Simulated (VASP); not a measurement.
```xyz
4
Lattice="3.7425 0.0000 0.0000 0.0000 3.7425 0.0000 0.0000 0.0000 3.7425" Properties=species:S:1:pos:R:3 pbc="T T T"
Cu     0.0000     1.8712     1.8712
Cu     1.8712     0.0000     1.8712
Cu     1.8712     1.8712     0.0000
Au     0.0000     0.0000     0.0000
```

Computed with PBE GGA, VASP's PBE PAW potentials (set 64) (plane waves; VASP). Run with 520 eV cut-off, 8×8×8 Γ-centred mesh, first-order Methfessel-Paxton smearing of 0.10 eV, potentials Cu Au.

Give the stress tensor in GPa (positive for a compressed cell).

```
5.32  0.00  0.00
0.00  5.32  0.00
0.00  0.00  5.32
```
The pressure is its mean diagonal, 5.32 GPa.

The compound is Cu3Au in the L1_2 structure. This cell is one point of a volume scan, at 0.97 of the reference volume.
